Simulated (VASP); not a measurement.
VASP runs on RbAu (space group P1) share one base input (LDA (Ceperley-Alder, Perdew-Zunger), plane waves, VASP's LDA PAW potentials (set 64)) and change the settings named in each case.

POSCAR:
```
RbAu
4.104590
  1.0000000000   0.0000000000   0.0000000000
  0.0000000000   1.0000000000   0.0000000000
  0.0000000000   0.0000000000   1.0000000000
Rb Au
1 1
Direct
  0.4980620000   0.5106880000   0.5072040000
  0.0019380000  -0.0106880000  -0.0072040000
```

**INCAR**
```
# general
SYSTEM =RbAu
PREC   =Accurate
ENCUT  =300
LREAL  =.FALSE.
LASPH  =.TRUE.

# electronic loop
EDIFF  =1E-6
NELM   =100
ALGO   =Normal
LMAXMIX=6

# smearing
ISMEAR =-1
SIGMA  =0.01

# ions
ISIF   =2

# output
LWAVE  =.FALSE.
LCHARG =.FALSE.
```

File KPOINTS:
```
Automatic mesh
0
Gamma
6 6 6
0 0 0
```

POTCAR, in this order: Rb_sv Au (LDA.64 set). Program: vasp_std.

| change | E(σ→0) (eV/atom) | pressure (GPa) | largest force (eV/Å) | gap on the mesh (eV) |
|---|---|---|---|---|
| base run | -2.8204 | -2.42 | 0.082 | 0.13 |
| GGA = PS, POTCAR Rb_sv Au (PBE.64 set) | -2.5748 | -0.94 | 0.097 | 0.20 |
| GGA_COMPAT = .FALSE., LNONCOLLINEAR = .TRUE., LSORBIT = .TRUE., MAGMOM = 0.0 0.0 0.0 0.0 0.0 0.0, program vasp_ncl | -2.9291 | -2.50 | 0.082 | 0.11 |
| KPOINTS 4×4×4 Γ-centred mesh | -2.8061 | -2.24 | 0.076 | 0.12 |
 Energies of different potentials or functionals have different zeros.  Unless said otherwise, spin-orbit coupling is left out, though it shifts the bands of the heavy elements here. At 300 eV the pressure can carry a Pulay error.

Left out are runs that ran out of time, are held back, or changed the cell or the kind of run, fixed moments of cells without a moment, rows past the twelfth, gaps on odd meshes, pressures of charged cells and columns that move by less than the noise.

The structure comes from a computed database's RbAu entry; how it stands against other phases isn't given here. The cell was not relaxed at this level, its atoms were moved at random.
